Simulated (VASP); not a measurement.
Data:

```yaml
crystal:
  lattice:
    - [3.73776, 0.00000, 0.00000]
    - [-1.86888, 3.23699, 0.00000]
    - [0.00000, 0.00000, 5.98763]
  atoms:
    - { symbol: Sc, position: [0.00000, 0.00000, 0.00249] }
    - { symbol: Cu, position: [0.33333, 0.66667, 0.40076] }
    - { symbol: S, position: [0.66667, 0.33333, 0.26177] }
    - { symbol: S, position: [0.33333, 0.66667, 0.77777] }
```

The numbers are results of r2SCAN meta-GGA, VASP's PBE PAW potentials (set 64) (plane waves; VASP), not measurements. Numerical set-up: 400 eV cut-off, 8×8×4 Γ-centred mesh, tetrahedra with Blöchl corrections, potentials Sc_sv Cu S.

Question: Tabulate the total density of states (states/eV per cell) against energy (eV; zero at the valence-band maximum or, without a gap, the Fermi level).

Answer: 
```
E (eV) | DOS (states/eV)
    -9.90 |  0.00
    -9.27 |  0.00
    -8.64 |  0.00
    -8.12 |  0.00
    -7.50 |  0.00
    -6.87 |  0.00
    -6.35 | ##### 2.05
    -5.72 | #### 1.62
    -5.09 | ##### 2.20
    -4.47 | ############# 5.45
    -3.84 | ####### 3.05
    -3.32 | ####### 2.84
    -2.69 | ######## 3.64
    -2.07 | ############################## 12.9
    -1.54 | ######### 3.89
    -0.92 | ########## 4.34
    -0.29 | ## 0.69
     0.34 |  0.00
     0.96 |  0.00
     1.48 | ##### 2.27
     2.11 | ##### 2.22
     2.74 | ############## 6.18
     3.26 | ########## 4.25
     3.89 |  0.16
     4.51 |  0.00
```
Within 2 eV below the valence-band maximum the largest weight inside VASP's projection spheres is Cu d, then S p.

The structure comes from a computed database's ScCuS2 entry (P3m1); how it stands against other phases isn't given here. It was relaxed first.
